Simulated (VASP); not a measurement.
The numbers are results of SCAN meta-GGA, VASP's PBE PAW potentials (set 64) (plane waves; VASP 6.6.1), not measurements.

The input files of a VASP run:

File KPOINTS:
```
Regular mesh
0
G
 11 11 5
0 0 0
```

**INCAR**
```
SYSTEM = NbN
PREC = Accurate; ENCUT = 520; LREAL = .False.
LASPH = .True.
EDIFF = 1E-6; NELM = 100; ALGO = Normal
LMAXMIX = 4; LMIXTAU = .True.
ISMEAR = 1; SIGMA = 0.1
METAGGA = SCAN
IBRION = 2; NSW = 60; ISIF = 3
EDIFFG = -0.02
LWAVE = .False.; LCHARG = .False.
```

File POSCAR:
```
NbN
1.0
  2.9568878480   0.0000000000   0.0000000000
 -1.4784439240   2.5607396233   0.0000000000
  0.0000000000   0.0000000000   5.5089334927
N Nb
2 2
direct
  0.0000000000   0.0000000000   0.0000000000
  0.0000000000   0.0000000000   0.5000000000
  0.3333330000   0.6666670000   0.2500000000
  0.6666670000   0.3333330000   0.7500000000
```

POTCAR, in this order: N Nb_sv (PBE.64 set). Program: vasp_std.

The resulting files:

### OSZICAR
```
...
DAV:   2    -0.685489186719E+02   -0.44729E+03   -0.43809E+03  2424   0.685E+02
DAV:   3    -0.109879409384E+03   -0.41330E+02   -0.40679E+02  4000   0.159E+02
DAV:   4    -0.112326798305E+03   -0.24474E+01   -0.24283E+01  3172   0.316E+01
DAV:   5    -0.112435584097E+03   -0.10879E+00   -0.10865E+00  3632   0.673E+00    0.212E+01
DAV:   6    -0.929611356597E+02    0.19474E+02   -0.40328E+01  3312   0.603E+01    0.464E+00
DAV:   7    -0.895556791934E+02    0.34055E+01   -0.28467E+00  2820   0.166E+01    0.233E+00
DAV:   8    -0.899570074215E+02   -0.40133E+00   -0.15399E+00  2670   0.129E+01    0.145E+00
DAV:   9    -0.902968511151E+02   -0.33984E+00   -0.40628E-01  2742   0.803E+00    0.625E-01
DAV:  10    -0.902291191668E+02    0.67732E-01   -0.16468E-01  2932   0.444E+00    0.420E-01
DAV:  11    -0.903124927967E+02   -0.83374E-01   -0.25952E-02  3306   0.154E+00    0.293E-01
DAV:  12    -0.903434999622E+02   -0.31007E-01   -0.24083E-02  2598   0.184E+00    0.228E-01
DAV:  13    -0.903711556561E+02   -0.27656E-01   -0.12898E-02  2532   0.123E+00    0.116E-01
DAV:  14    -0.903713209037E+02   -0.16525E-03   -0.70467E-03  2668   0.723E-01    0.436E-02
DAV:  15    -0.903711106684E+02    0.21024E-03   -0.80885E-04  3650   0.259E-01    0.428E-02
DAV:  16    -0.903710999797E+02    0.10689E-04   -0.10178E-05  2956   0.262E-02    0.450E-02
DAV:  17    -0.903711006562E+02   -0.67643E-06   -0.23120E-04  2532   0.184E-01    0.364E-02
DAV:  18    -0.903711705606E+02   -0.69904E-04   -0.16648E-04  2520   0.130E-01    0.175E-02
DAV:  19    -0.903711456389E+02    0.24922E-04   -0.29971E-05  2604   0.550E-02    0.121E-02
DAV:  20    -0.903711480493E+02   -0.24104E-05   -0.11504E-06  1888   0.135E-02    0.105E-02
DAV:  21    -0.903711530187E+02   -0.49694E-05   -0.43410E-06  2148   0.256E-02    0.799E-03
DAV:  22    -0.903711621403E+02   -0.91216E-05   -0.10760E-06  1716   0.137E-02    0.355E-03
DAV:  23    -0.903711622787E+02   -0.13841E-06   -0.38897E-07  1692   0.858E-03
   1 F= -.90371162E+02 E0= -.90370465E+02  d E =-.903712E+02
       N       E                     dE             d eps       ncg     rms          rms(c)
DAV:   1    -0.908643395686E+02   -0.49318E+00   -0.25088E+01  2460   0.632E+01    0.562E+00
DAV:   2    -0.904601139030E+02    0.40423E+00   -0.20197E+00  3242   0.159E+01    0.266E+00
DAV:   3    -0.902786369663E+02    0.18148E+00   -0.76788E-01  3378   0.876E+00    0.677E-01
DAV:   4    -0.903055177509E+02   -0.26881E-01   -0.22740E-01  2508   0.492E+00    0.490E-01
DAV:   5    -0.903239473169E+02   -0.18430E-01   -0.93802E-02  3192   0.281E+00    0.309E-01
DAV:   6    -0.903265173700E+02   -0.25701E-02   -0.10775E-02  3480   0.941E-01    0.264E-01
DAV:   7    -0.903282875836E+02   -0.17702E-02   -0.10175E-02  3672   0.764E-01    0.809E-02
DAV:   8    -0.903296172937E+02   -0.13297E-02   -0.31927E-03  2662   0.475E-01    0.430E-02
DAV:   9    -0.903292390947E+02    0.37820E-03   -0.82123E-04  2498   0.289E-01    0.201E-02
DAV:  10    -0.903292785995E+02   -0.39505E-04   -0.12042E-04  3424   0.990E-02    0.135E-02
DAV:  11    -0.903292708507E+02    0.77488E-05   -0.88521E-06  3178   0.233E-02    0.619E-03
DAV:  12    -0.903292839763E+02   -0.13126E-04   -0.92058E-06  2570   0.312E-02    0.111E-02
DAV:  13    -0.903292694585E+02    0.14518E-04   -0.65328E-06  2378   0.275E-02    0.456E-03
DAV:  14    -0.903292692983E+02    0.16013E-06   -0.11464E-06  1670   0.106E-02
   2 F= -.90329269E+02 E0= -.90329001E+02  d E =0.418930E-01
       N       E                     dE             d eps       ncg     rms          rms(c)
DAV:   1    -0.906376055418E+02   -0.30834E+00   -0.11111E+01  2412   0.421E+01    0.414E+00
DAV:   2    -0.904431978323E+02    0.19441E+00   -0.89607E-01  3436   0.108E+01    0.181E+00
DAV:   3    -0.903766930213E+02    0.66505E-01   -0.33942E-01  3658   0.575E+00    0.579E-01
DAV:   4    -0.903752583890E+02    0.14346E-02   -0.10053E-01  2168   0.358E+00    0.381E-01
DAV:   5    -0.903871230860E+02   -0.11865E-01   -0.84906E-02  3264   0.284E+00    0.184E-01
DAV:   6    -0.903844420260E+02    0.26811E-02   -0.11674E-02  2978   0.111E+00    0.176E-01
DAV:   7    -0.903853854707E+02   -0.94344E-03   -0.78782E-03  3026   0.952E-01    0.119E-01
DAV:   8    -0.903856440434E+02   -0.25857E-03   -0.32285E-03  2286   0.494E-01    0.608E-02
DAV:   9    -0.903850460039E+02    0.59804E-03   -0.21125E-03  2604   0.430E-01    0.169E-02
DAV:  10    -0.903850773397E+02   -0.31336E-04   -0.16372E-04  3930   0.110E-01    0.177E-02
DAV:  11    -0.903851134942E+02   -0.36155E-04   -0.39401E-05  3148   0.508E-02    0.814E-03
DAV:  12    -0.903851199069E+02   -0.64127E-05   -0.34338E-06  2162   0.195E-02    0.300E-03
DAV:  13    -0.903851097853E+02    0.10122E-04   -0.14592E-06  1690   0.143E-02    0.289E-03
DAV:  14    -0.903851154591E+02   -0.56739E-05   -0.44351E-07  1566   0.875E-03    0.194E-03
DAV:  15    -0.903851144445E+02    0.10146E-05   -0.12480E-07  1482   0.455E-03    0.176E-03
DAV:  16    -0.903851147840E+02   -0.33952E-06   -0.77498E-08  1470   0.314E-03
   3 F= -.90385115E+02 E0= -.90384535E+02  d E =-.139525E-01
       N       E                     dE             d eps       ncg     rms          rms(c)
DAV:   1    -0.903851413327E+02   -0.26888E-04   -0.11101E-03  2504   0.423E-01    0.399E-02
DAV:   2    -0.903851210883E+02    0.20244E-04   -0.87828E-05  3468   0.106E-01    0.182E-02
DAV:   3    -0.903851264130E+02   -0.53246E-05   -0.38034E-05  3540   0.637E-02    0.524E-03
DAV:   4    -0.903851099586E+02    0.16454E-04   -0.15493E-05  2304   0.461E-02    0.371E-03
DAV:   5    -0.903851198756E+02   -0.99169E-05   -0.76116E-06  2176   0.289E-02    0.176E-03
DAV:   6    -0.903851171158E+02    0.27598E-05   -0.76548E-07  1450   0.101E-02    0.132E-03
DAV:   7    -0.903851183831E+02   -0.12673E-05   -0.58808E-07  1362   0.835E-03    0.500E-04
DAV:   8    -0.903851157002E+02    0.26829E-05   -0.35504E-07  1326   0.693E-03    0.357E-04
DAV:   9    -0.903851153236E+02    0.37663E-06   -0.16353E-07  1296   0.441E-03
   4 F= -.90385115E+02 E0= -.90384533E+02  d E =-.139530E-01
       N       E                     dE             d eps       ncg     rms          rms(c)
DAV:   1    -0.903883261282E+02   -0.32104E-02   -0.34793E-01  2178   0.600E+00    0.403E-01
DAV:   2    -0.903863053433E+02    0.20208E-02   -0.21551E-02  2710   0.127E+00    0.231E-01
DAV:   3    -0.903857360868E+02    0.56926E-03   -0.66181E-03  3002   0.850E-01    0.672E-02
DAV:   4    -0.903858938778E+02   -0.15779E-03   -0.13808E-03  2598   0.434E-01    0.454E-02
DAV:   5    -0.903859550651E+02   -0.61187E-04   -0.44009E-04  2644   0.255E-01    0.215E-02
DAV:   6    -0.903859292466E+02    0.25818E-04   -0.28041E-04  2522   0.221E-01    0.703E-03
DAV:   7    -0.903859248454E+02    0.44012E-05   -0.80361E-05  2578   0.107E-01    0.262E-03
DAV:   8    -0.903859152738E+02    0.95716E-05   -0.75542E-06  2876   0.222E-02    0.258E-03
DAV:   9    -0.903859159579E+02   -0.68406E-06   -0.18525E-07  1674   0.563E-03
   5 F= -.90385916E+02 E0= -.90385458E+02  d E =-.800634E-03
       N       E                     dE             d eps       ncg     rms          rms(c)
DAV:   1    -0.903862680642E+02   -0.35279E-03   -0.28735E-02  2178   0.173E+00    0.116E-01
DAV:   2    -0.903861225662E+02    0.14550E-03   -0.17697E-03  2702   0.366E-01    0.667E-02
DAV:   3    -0.903860542928E+02    0.68273E-04   -0.56163E-04  2974   0.249E-01    0.201E-02
DAV:   4    -0.903860694666E+02   -0.15174E-04   -0.11224E-04  2592   0.122E-01    0.137E-02
DAV:   5    -0.903860704620E+02   -0.99546E-06   -0.35386E-05  2610   0.718E-02    0.649E-03
DAV:   6    -0.903860814062E+02   -0.10944E-04   -0.24939E-05  2496   0.652E-02    0.190E-03
DAV:   7    -0.903860695437E+02    0.11862E-04   -0.73410E-06  2506   0.321E-02    0.792E-04
DAV:   8    -0.903860717903E+02   -0.22465E-05   -0.38959E-07  1686   0.708E-03    0.669E-04
DAV:   9    -0.903860711802E+02    0.61005E-06   -0.10135E-07  1452   0.442E-03
   6 F= -.90386071E+02 E0= -.90385576E+02  d E =-.955857E-03
```

### OUTCAR
```
------------------------ aborting loop because EDIFF is reached ----------------------------------------
  FORCE on cell =-STRESS in cart. coord.  units (eV):
  Direction    XX          YY          ZZ          XY          YZ          ZX
  --------------------------------------------------------------------------------------
  Total        0.0088162      0.0088162      0.0099725      0.0000000      0.0000000      0.0000000
  in kB        0.3332280      0.3332279      0.3769321      0.0000000      0.0000000      0.0000000
  external PRESSURE =       0.3477960 kB  Pullay stress =       0.0000000 kB
  volume of cell :       42.39
      direct lattice vectors                 reciprocal lattice vectors
     2.964047490  0.000000000 -0.000000000     0.337376511  0.194784448  0.000000000
    -1.482023745  2.566940053  0.000000000     0.000000000  0.389568895  0.000000000
    -0.000000000 -0.000000000  5.571236357     0.000000000 -0.000000000  0.179493372
 POSITION                                       TOTAL-FORCE (eV/Angst)
 -----------------------------------------------------------------------------------
      0.00000      0.00000     -0.00000         0.000000      0.000000      0.000000
     -0.00000     -0.00000      2.78562         0.000000      0.000000      0.000000
     -0.00000      1.71129      1.39281         0.000000     -0.000000      0.000000
      1.48203      0.85565      4.17843        -0.000000      0.000000     -0.000000
 -----------------------------------------------------------------------------------
    total drift:                                0.000000     -0.000000      0.000000
  FREE ENERGIE OF THE ION-ELECTRON SYSTEM (eV)
  ---------------------------------------------------
  free  energy   TOTEN  =       -90.3860711802 eV

  energy  without entropy=      -90.3845871274  energy(sigma->0) =      -90.38557650

 reached required accuracy - stopping structural energy minimisation
```
(Selected blocks of OUTCAR.)

**CONTCAR**
```
NbN
   1.00000000000000
     2.9640474903024217    0.0000000000000000   -0.0000000000000000
    -1.4820237451512108    2.5669400527533495    0.0000000000000000
    -0.0000000000000000   -0.0000000000000000    5.5712363566084289
  N               Nb
     2     2
Direct
     0.0000000000000000    0.0000000000000000    0.0000000000000000
     0.0000000000000000    0.0000000000000000    0.5000000000000000
     0.3333330000000032    0.6666669999999968    0.2500000000000000
     0.6666669999999968    0.3333330000000032    0.7500000000000000
```

OUTCAR:
```
 val. band max:       13.5380008383   @ k =   0.3636   0.1818   0.0000

 cond. band min:      13.5650374512   @ k =   0.1818   0.0000   0.0000


 Fermi energy:        13.5595169366

 k-point     1 :       0.0000    0.0000    0.0000
  band No.  band energies     occupation
      1     -44.4795      2.00000
      2     -44.4002      2.00000
      3     -20.3831      2.00000
      4     -19.5505      2.00000
      5     -19.1644      2.00000
      6     -19.1644      2.00000
      7     -19.1307      2.00000
      8     -19.1307      2.00000
      9      -4.8885      2.00000
     10      -2.3908      2.00000
     11       4.4486      2.00000
     12       8.1894      2.00000
     13       8.1894      2.00000
     14       9.3368      2.00000
     15       9.3369      2.00000
     16      10.5752      2.00000
     17      10.6280      2.00000
     18      12.5388      2.00000
     19      12.5388      2.00000
     20      14.1855     -0.00000
     21      14.2104     -0.00000
     22      14.2104     -0.00000

 k-point     2 :       0.0909    0.0000    0.0000
  band No.  band energies     occupation
      1     -44.4656      2.00000
      2     -44.3893      2.00000
      3     -20.3469      2.00000
      4     -19.5461      2.00000
      5     -19.2665      2.00000
      6     -19.2258      2.00000
      7     -19.1931      2.00000
      8     -19.1431      2.00000
      9      -4.7327      2.00000
     10      -2.4684      2.00000
     11       4.6695      2.00000
     12       7.7984      2.00000
     13       8.3296      2.00000
     14       9.0626      2.00000
     15       9.0837      2.00000
     16      10.3179      2.00000
     17      10.8234      2.00000
     18      11.8335      2.00000
     19      12.8024      2.00000
     20      14.4804     -0.00000
     21      14.8747     -0.00000
     22      14.8772     -0.00000

 k-point     3 :       0.1818    0.0000    0.0000
  band No.  band energies     occupation
      1     -44.4281      2.00000
...
```

The structure comes from a measured NbN entry (P6_3/mmc) of the Crystallography Open Database, whose conditions weren't checked. This run relaxes it. Symmetry was kept, so distortions that lower it aren't found. The start is the result of an earlier pass.
